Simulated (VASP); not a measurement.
These are PBEsol GGA, VASP's PBE PAW potentials (set 64) (plane waves; VASP) values and carry that method's errors.

VASP ran on this input.

**POSCAR**
```
Ag2O
1.0
  4.6250801159   0.0000000000   0.0000000000
  0.0000000000   4.6250801159   0.0000000000
  0.0000000000   0.0000000000   4.6250801159
Ag O
4 2
Cart
  3.4688100869   1.1562700290   3.4688100869
  1.1562700290   3.4688100869   3.4688100869
  3.4688100869   3.4688100869   1.1562700290
  1.1562700290   1.1562700290   1.1562700290
  0.0000000000   0.0000000000   0.0000000000
  2.3125400580   2.3125400580   2.3125400580
```

### INCAR
```
! general
SYSTEM  = Ag2O
PREC    = Accurate
ENCUT   = 620   ! plane-wave cut-off (eV)
LREAL   = .FALSE.
LASPH   = .TRUE.

! electronic loop
EDIFF   = 1E-6
NELM    = 100   ! most electronic steps
ALGO    = Normal   ! blocked Davidson
LMAXMIX = 4   ! l cut-off of mixed one-centre charges

! smearing
ISMEAR  = 0
SIGMA   = 0.05   ! width (eV)

! functional
GGA     = PS   ! PBEsol

! ions
IBRION  = 2   ! conjugate gradients
NSW     = 40   ! most ionic steps
ISIF    = 3
EDIFFG  = -0.02   ! ionic stop
PSTRESS = 100   ! kbar

! output
LWAVE   = .FALSE.
LCHARG  = .FALSE.
```

File KPOINTS:
```
Automatic mesh
0
Gamma
5 5 5
0 0 0
```

POTCAR, in this order: Ag O (PBE.64 set). Program: vasp_std.

Question: What will the output report for the number of irreducible k-points (NKPTS), largest plane-wave count, number of space-group operations, FFT grid (NGX, NGY, NGZ)?

Answer: 
```yaml
number of irreducible k-points (NKPTS): 10
largest_plane_wave_count: 3485
number_of_space_group_operations: 48
FFT grid (NGX, NGY, NGZ): 40 × 40 × 40
```

The compound is Ag2O in the cuprite structure. This run relaxes it under an external pressure of 10 GPa. Symmetry was kept, so distortions that lower it aren't found.
